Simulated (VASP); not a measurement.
# CsRb3Sn2As4 (a cell with a defect) in VASP: a series of runs

One crystal, CsRb3Sn2As4 (a cell with a defect), is run at these levels: PBE; tasks: single point.

Program: VASP 6.6.1. These are calculated values, not measurements. Logs are shortened: lines on timing, memory, paths and dates and some standing lists are left out, and cuts for length are marked.

## Step 1: Starting point

The cell holds a defect, 10 atoms: a = 6.996 Å, b = 8.537 Å, c = 9.019 Å, α = 70.15°, β = 112.76°, γ = 67.93°.

The cell was built by a generator and needn't be a form met in nature.

## Step 2: Single point, PBE

INCAR reads:

```
PREC = Accurate
ENCUT = 520
EDIFF = 1E-6
ISMEAR = 0
SIGMA = 0.1
LREAL = F
LASPH = T
NELM = 80
ALGO = Fast
ISIF = 2
LWAVE = F
LCHARG = F
GGA = PE
NBANDS = 53
```

KPOINTS reads:

```
Automatic mesh
0
Gamma
  3 2 2
```

POSCAR reads:

```
CsRb3Sn2As4
1.0
   -0.0713520000      0.1398720000      6.9942150000
    7.0320300000     -3.4938430000      3.3501990000
    7.3318910000      3.9222290000     -3.4938280000
Rb Cs Sn As
3 1 2 4
Direct
    0.3500953838      0.0007405154      0.7061198372
    0.6401182677      0.9874426450      0.3058204788
    0.8150925420      0.3276788702      0.9632983956
    0.1746099867      0.6801583889      0.0355457516
    0.2036920893      0.5240062763      0.4620443734
    0.7855710687      0.4916944323      0.4915385496
    0.3399478987      0.7811841468      0.4455837664
    0.7010760331      0.2063871806      0.6037331067
    0.1663813335      0.4428405436      0.7928540745
    0.7913804461      0.5910697526      0.1969665595
```

Potentials or basis: VASP PAW PBE potentials, release 64 (Rb_sv, Cs_sv, Sn_d, As).

On the command line:

```sh
> cat potpaw_PBE.64/Rb_sv/POTCAR potpaw_PBE.64/Cs_sv/POTCAR potpaw_PBE.64/Sn_d/POTCAR potpaw_PBE.64/As/POTCAR > POTCAR
> mpirun -np 1 vasp_std > vasp.out
```

OUTCAR:

```text
PREC = Accurate
   ENCUT = 520
   EDIFF = 1E-6
   ISMEAR = 0
   LREAL = F
   LASPH = T
   NELM = 80
   ISIF = 2
   GGA = PE

 ion  position               nearest neighbor table
   1  0.350  0.001  0.706-   7 3.46  10 3.49   6 3.61   8 3.72   5 3.74   8 3.77   9 3.96  10 4.17
                             4 4.20   4 4.35   3 4.48   2 4.79   2 4.93   2 4.95   3 5.17   3 5.40
   2  0.640  0.987  0.306-   6 3.52   7 3.52   5 3.66   9 3.71  10 3.73   8 3.74   9 3.90   7 3.99
                             3 4.34   3 4.36   1 4.79   1 4.93   1 4.95
   3  0.815  0.328  0.963-  10 3.57   9 3.62   8 3.62   7 3.73   9 3.76   7 3.89   6 3.89   5 4.01
                             2 4.34   2 4.36   1 4.48   1 5.17   1 5.40   1 5.52
   4  0.175  0.680  0.036-   1 4.20   1 4.35
   5  0.204  0.524  0.462-  10 2.62   7 2.69   8 2.87   9 2.96   6 3.14   2 3.66   1 3.74   3 4.01

   6  0.786  0.492  0.492-  10 2.52   8 2.68   9 2.73   7 2.92   5 3.14   2 3.52   1 3.61   3 3.89

   7  0.340  0.781  0.446-   5 2.69   6 2.92   1 3.46   2 3.52   3 3.73   3 3.89   2 3.99
   8  0.701  0.206  0.604-   6 2.68   5 2.87   3 3.62   1 3.72   2 3.74   1 3.77
   9  0.166  0.443  0.793-   6 2.73   5 2.96   3 3.62   2 3.71   3 3.76   2 3.90   1 3.96
  10  0.791  0.591  0.197-   6 2.52   5 2.62   1 3.49   3 3.57   2 3.73   1 4.17

  LATTYP: Found a triclinic cell.
 ALAT       =     6.9959773263
 B/A-ratio  =     1.4431116994
 C/A-ratio  =     1.2538046603
 COS(alpha) =     0.0013762663
 COS(beta)  =     0.4318710199
 COS(gamma) =     0.6633424755

  Lattice vectors:

 A1 = (   0.0713520000,  -0.1398720000,  -6.9942150000)
 A2 = (   0.2998610000,   7.4160720000,  -6.8440270000)
 A3 = (   7.1033820000,  -3.6337150000,  -3.6440160000)

Analysis of symmetry for initial positions (statically):
=====================================================================
 Subroutine PRICEL returns:
 Original cell was already a primitive cell.

 Routine SETGRP: Setting up the symmetry group for a
 triclinic supercell.

 Subroutine GETGRP returns: Found  1 space group operations
 (whereof  1 operations were pure point group operations)
 out of a pool of  2 trial point group operations.

The static configuration has the point symmetry C_1 .

Analysis of symmetry for dynamics (positions and initial velocities):
=====================================================================
 Subroutine PRICEL returns:
 Original cell was already a primitive cell.

 Routine SETGRP: Setting up the symmetry group for a
 triclinic supercell.

 Subroutine GETGRP returns: Found  1 space group operations
 (whereof  1 operations were pure point group operations)
 out of a pool of  2 trial point group operations.

The dynamic configuration has the point symmetry C_1 .

 Subroutine INISYM returns: Found  1 space group operations
 (whereof  1 operations are pure point group operations),
 and found     1 'primitive' translations

----------------------------------------------------------------------------------------

                                     Primitive cell

  volume of cell :     379.0150

  direct lattice vectors                    reciprocal lattice vectors
    -0.071352000  0.139872000  6.994215000    -0.002462597  0.129630748  0.140357792
     7.032030000 -3.493843000  3.350199000     0.073668857 -0.134642510  0.003444152
     7.331891000  3.922229000 -3.493828000     0.065710561  0.130397408 -0.001937368

  length of vectors
     6.995977326  8.536991166  9.019276027     0.191077223  0.153517322  0.146031214

  position of ions in fractional coordinates (direct lattice)
     0.350095384  0.000740515  0.706119837
     0.640118268  0.987442645  0.305820479
     0.815092542  0.327678870  0.963298396
     0.174609987  0.680158389  0.035545752
     0.203692089  0.524006276  0.462044373
     0.785571069  0.491694432  0.491538550
     0.339947899  0.781184147  0.445583766
     0.701076033  0.206387181  0.603733107
     0.166381333  0.442840544  0.792854074
     0.791380446  0.591069753  0.196966559

  ion indices of the primitive-cell ions
   primitive index   ion index
                 1           1
                 2           2
                 3           3
                 4           4
                 5           5
                 6           6
                 7           7
                 8           8
                 9           9
                10          10

----------------------------------------------------------------------------------------

 KPOINTS: Automatic mesh

Automatic generation of k-mesh.
 Grid dimensions read from file:
 generate k-points for:    3    2    2

 Generating k-lattice:

  Cartesian coordinates                     Fractional coordinates (reciprocal lattice)
    -0.000820866  0.043210249  0.046785931     0.333333333  0.000000000 -0.000000000
     0.036834429 -0.067321255  0.001722076     0.000000000  0.500000000 -0.000000000
     0.032855281  0.065198704 -0.000968684     0.000000000 -0.000000000  0.500000000

  Length of vectors
     0.063692408  0.076758661  0.073015607

  Shift w.r.t. Gamma in fractional coordinates (k-lattice)
     0.000000000  0.000000000  0.000000000

 Subroutine IBZKPT returns following result:
 ===========================================

 Found      8 irreducible k-points:

 Following reciprocal coordinates:
            Coordinates               Weight
  0.000000  0.000000  0.000000      1.000000
  0.333333 -0.000000  0.000000      2.000000
  0.000000  0.500000  0.000000      1.000000
  0.333333  0.500000  0.000000      2.000000
 -0.000000 -0.000000  0.500000      1.000000
  0.333333 -0.000000  0.500000      2.000000
 -0.000000  0.500000  0.500000      1.000000
  0.333333  0.500000  0.500000      2.000000
   k-points           NKPTS =      8   k-points in BZ     NKDIM =      8   number of bands    NBANDS=     53
   number of dos      NEDOS =    301   number of ions     NIONS =     10
   total plane-waves  NPLWV = 241920
   dimension x,y,z NGX =    54 NGY =   64 NGZ =   70
   dimension x,y,z NGXF=   108 NGYF=  128 NGZF=  140
   ions per type =               3   1   2   4
   NGX,Y,Z   is equivalent  to a cutoff of  12.83, 12.46, 12.90 a.u.
   NGXF,Y,Z  is equivalent  to a cutoff of  25.66, 24.93, 25.81 a.u.
 SYSTEM =  unknown system
   PREC   = accura    normal or accurate (medium, high low for compatibility)
   ISTART =      0    job   : 0-new  1-cont  2-samecut
   ICHARG =      2    charge: 1-file 2-atom 10-const
   ISPIN  =      1    spin polarized calculation?
   LNONCOLLINEAR =      F non collinear calculations
   LSORBIT =      F    spin-orbit coupling
   LASPH  =      T    aspherical Exc in radial PAW
   ENCUT  =  520.0 eV  38.22 Ry    6.18 a.u.  13.01 15.87 16.77*2*pi/ulx,y,z
   NELM   =     80;   NELMIN=  2; NELMDL= -5     # of ELM steps
   EDIFF  = 0.1E-05   stopping-criterion for ELM
   LREAL  =      F    real-space projection
   EDIFFG = 0.1E-04   stopping-criterion for IOM
   NSW    =      0    number of steps for IOM
   IBRION =     -1    ionic relax: 0-MD 1-quasi-New 2-CG
   NFREE  =      0    steps in history (QN), initial steepest desc. (CG)
   ISIF   =      2    stress and relaxation
   ISYM   =      2    0-nonsym 1-usesym 2-fastsym
   POTIM  = 0.5000    time-step for ionic-motion
   TEBEG  =    0.0;   TEEND  =   0.0 temperature during run
   PSTRESS=    0.0 pullay stress
   NELECT =      84.0000    total number of electrons
   NUPDOWN=      -1.0000    fix difference up-down
   EMIN   =  10.00;   EMAX   =-10.00  energy-range for DOS
   EFERMI =   0.00;   METHOD = LEGACY
   ISMEAR =     0;   SIGMA  =   0.10  broadening in eV -4-tet -1-fermi 0-gaus
   EFERMI_NEDOS =   21; number of points for ismear=-14 and -15
   IALGO  =     68    algorithm
   IMIX   =      4    mixing-type and parameters
     AMIX     =   0.40;   BMIX     =  1.00
     AMIX_MAG =   1.60;   BMIX_MAG =  1.00
  volume/ion in A,a.u.               =      37.90       255.77
  Fermi-wavevector in a.u.,A,eV,Ry     =   0.990716  1.872182 13.354363  0.981518
  Thomas-Fermi vector in A             =   2.122406
   LORBIT       =      0    0 simple, 1 ext, 2 COOP (PROOUT), +10 PAW based schemes
   GGA     = PE    functional components
   LHFCALC =     F    Hartree Fock is set to
   AEXX    =    0.0000 exact exchange contribution
   IVDW    =     0    specifies the selected vdW correction
   LEPSILON=     F    determine dielectric tensor
   LRPA    =     F    only Hartree local field effects (RPA)
 non-spin polarized calculation
 RMM-DIIS sequential band-by-band and
 Gauss-broadening in eV      SIGMA  =   0.10
  energy-cutoff  :      520.00
  volume of cell :      379.01
 maximum number of plane-waves:     10218
 NGX is ok and might be reduce to    54
   NGX = 25   NGY = 31   NGZ = 33

 number of electron      84.0000003 magnetization

 Free energy of the ion-electron system (eV)
  ---------------------------------------------------
  ext. energy  EPLUGINS =         0.00000000
  ---------------------------------------------------
  free energy    TOTEN  =       -33.10913192 eV

  energy without entropy =      -33.10912815  energy(sigma->0) =      -33.10913003

 E-fermi :   2.3744     XC(G=0):  -7.8501

 val. band max:        2.0869190782   @ k =   0.0000   0.0000   0.0000
 cond. band min:       2.6544494284   @ k =   0.0000   0.0000   0.0000
 fundamental gap:      0.5675303502
 Fermi energy:         2.3743791707

 k-point     1 :       0.0000    0.0000    0.0000
  band No.  band energies     occupation
      1     -25.4258      2.00000
      2     -25.2043      2.00000
      3     -25.0691      2.00000
      4     -20.0508      2.00000
      5     -19.5072      2.00000
      6     -19.4904      2.00000
[... 45 lines left out ...]
     52       6.0128      0.00000
     53       6.2763      0.00000
[... 390 lines left out ...]
     52       6.0385      0.00000
     53       6.2137      0.00000

------------------------ aborting loop because EDIFF is reached ----------------------------------------

  FORCE on cell =-STRESS in cart. coord.  units (eV):
  Direction    XX          YY          ZZ          XY          YZ          ZX
  --------------------------------------------------------------------------------------
  -------------------------------------------------------------------------------------
  Total       -0.1009190      1.1220942      1.2216588     -1.6823664     -2.3721943      0.3857919
  in kB       -0.4266062      4.7433317      5.1642126     -7.1117219    -10.0277720      1.6308248
  external PRESSURE =       3.1603127 kB  Pullay stress =       0.0000000 kB

 VOLUME and BASIS-vectors are now :
 -----------------------------------------------------------------------------
  energy-cutoff  :      520.00
  volume of cell :      379.01
      direct lattice vectors                 reciprocal lattice vectors
    -0.071352000  0.139872000  6.994215000    -0.002462597  0.129630748  0.140357792
     7.032030000 -3.493843000  3.350199000     0.073668857 -0.134642510  0.003444152
     7.331891000  3.922229000 -3.493828000     0.065710561  0.130397408 -0.001937368

 POSITION                                       TOTAL-FORCE (eV/Angst)
 -----------------------------------------------------------------------------------
      5.15742      2.81594     -0.01594        -0.008601     -0.102573      0.052911
      9.14030     -2.16094      6.71677         0.300038     -0.148672      0.086959
      9.30889      2.74743      3.43312        -0.224192      0.030209     -0.059243
      5.03105     -2.21253      3.37574         0.006836     -0.237105      0.120875
      7.05795      0.00994      1.56589         1.113774      1.517964      1.403341
      7.00546      0.31990      5.42438         1.551435      0.822229     -2.223023
      8.73603     -0.93410      3.43800        -0.576855     -0.124831      0.230370
      5.82780      1.74496      3.48558        -0.198070     -0.433274     -0.505316
      8.91532      1.58581     -0.12279        -1.482757     -0.929823      0.345942
      5.54409     -1.18187      6.82712        -0.481609     -0.394124      0.547182
 -----------------------------------------------------------------------------------
    total drift:                                0.001003      0.000521     -0.000334

  FREE ENERGIE OF THE ION-ELECTRON SYSTEM (eV)
  ---------------------------------------------------
  free  energy   TOTEN  =       -33.1091319229 eV

  energy  without entropy=      -33.1091281470  energy(sigma->0) =      -33.10913003
```

It took 10 min on 1 thread of Intel Xeon Platinum 8488C (Sapphire Rapids), shared host; peak memory 0.63 GiB.

Results:

```yaml
Free_energy: -33.1091 eV
Pressure: 0.3 GPa
Largest_force: 2.833 eV/Å
Band_gap_on_the_k_mesh: 0.57 eV, direct
```

Forces on the atoms (eV/Å):
```
Rb  -0.009 -0.103  0.053
Rb   0.300 -0.149  0.087
Rb  -0.224  0.030 -0.059
Cs   0.007 -0.237  0.121
Sn   1.114  1.518  1.403
Sn   1.551  0.822 -2.223
As  -0.577 -0.125  0.230
As  -0.198 -0.433 -0.505
As  -1.483 -0.930  0.346
As  -0.482 -0.394  0.547
```

Caveat: the k mesh is coarse (spacing up to 0.48 Å⁻¹), so the values aren't converged; spin-orbit coupling is left out, which moves the levels of the heavy elements.

## Step 3: Single point, PBE

INCAR reads:

```
PREC     = Accurate       # precision mode
ENCUT    = 520            # plane-wave cutoff, eV
EDIFF    = 1E-6           # SCF threshold, eV
ISMEAR   = 0              # smearing method
SIGMA    = 0.1            # smearing width, eV
LREAL    = F              # projectors in reciprocal space
LASPH    = T              # aspherical terms in the spheres
NELM     = 100            # most SCF steps
ALGO     = Fast           # electronic algorithm
ISIF     = 2              # what is computed and relaxed
LWAVE    = F              # write WAVECAR
LCHARG   = F              # write CHGCAR
GGA      = PE             # functional
NBANDS   = 53             # bands
```

KPOINTS is that of step 2.

POSCAR reads:

```
CsRb3Sn2As4
1.0
   -0.0713520000      0.1398720000      6.9942150000
    7.0320300000     -3.4938430000      3.3501990000
    7.3318910000      3.9222290000     -3.4938280000
Rb Cs Sn As
3 1 2 4
Direct
    0.3671687354     -0.0019907857      0.7108207812
    0.6438845505      0.9775024910      0.3147120721
    0.8200105395      0.3328155044      0.9581780172
    0.1904258214      0.6755530252      0.0411454731
    0.2022814074      0.5173567644      0.4650176735
    0.7841669778      0.4918357045      0.4942280856
    0.3510016618      0.7763519268      0.4570295209
    0.7024636901      0.1980767138      0.6206975520
    0.1524478764      0.4549369321      0.7787016073
    0.7992228001      0.5940383355      0.1918087365
```

Potentials or basis: VASP PAW PBE potentials, release 64 (Rb_sv, Cs_sv, Sn_d, As).

On the command line:

```sh
> cat potpaw_PBE.64/Rb_sv/POTCAR potpaw_PBE.64/Cs_sv/POTCAR potpaw_PBE.64/Sn_d/POTCAR potpaw_PBE.64/As/POTCAR > POTCAR
> mpirun -np 1 vasp_std > vasp.out
```

It took 10 min on 1 thread of Intel Xeon Platinum 8488C (Sapphire Rapids), shared host; peak memory 0.63 GiB.

It converged, with:

* Free energy: -33.1336 eV
* Pressure: 0.3 GPa
* Largest force: 2.780 eV/Å
* Band gap on the k mesh: 0.55 eV, direct

Forces in eV/Å, atoms in the order of the input:
```
Rb   0.004 -0.151 -0.020
Rb   0.388 -0.295  0.176
Rb  -0.154  0.143 -0.129
Cs  -0.007 -0.185  0.085
Sn   1.481  1.403  1.889
Sn   0.818  0.488 -2.208
As  -0.915 -0.113  0.002
As  -0.211 -0.668 -0.139
As  -1.177 -0.546  0.509
As  -0.228 -0.077 -0.163
```

Stress tensor (GPa, compression positive):
```
-0.11 -0.57  0.48
-0.57  0.57 -0.28
 0.48 -0.28  0.58
```

Levels at points of the mesh, in eV from the valence-band top:
```tsv
k point	band 38	band 39	band 40	band 41	band 42	band 43	band 44	band 45	band 46	band 47
(0.00, 0.00, 0.00)	-0.96	-0.63	-0.56	-0.42	0.00	0.55	1.24	1.68	2.31	2.63
(0.00, 0.50, 0.00)	-1.02	-0.90	-0.75	-0.53	-0.30	1.06	1.35	2.00	2.36	2.66
(0.00, 0.00, 0.50)	-1.26	-1.00	-0.64	-0.50	-0.04	1.12	1.48	1.96	2.44	2.87
(0.00, 0.50, 0.50)	-1.13	-1.07	-0.61	-0.42	-0.08	0.96	1.29	1.85	2.17	2.34
```

Caveat: the k mesh is coarse (spacing up to 0.48 Å⁻¹), so the values aren't converged; spin-orbit coupling is left out, which moves the levels of the heavy elements. As with any semilocal functional, this PBE gap is likely too small.

(Continued in part 2 of 2.)
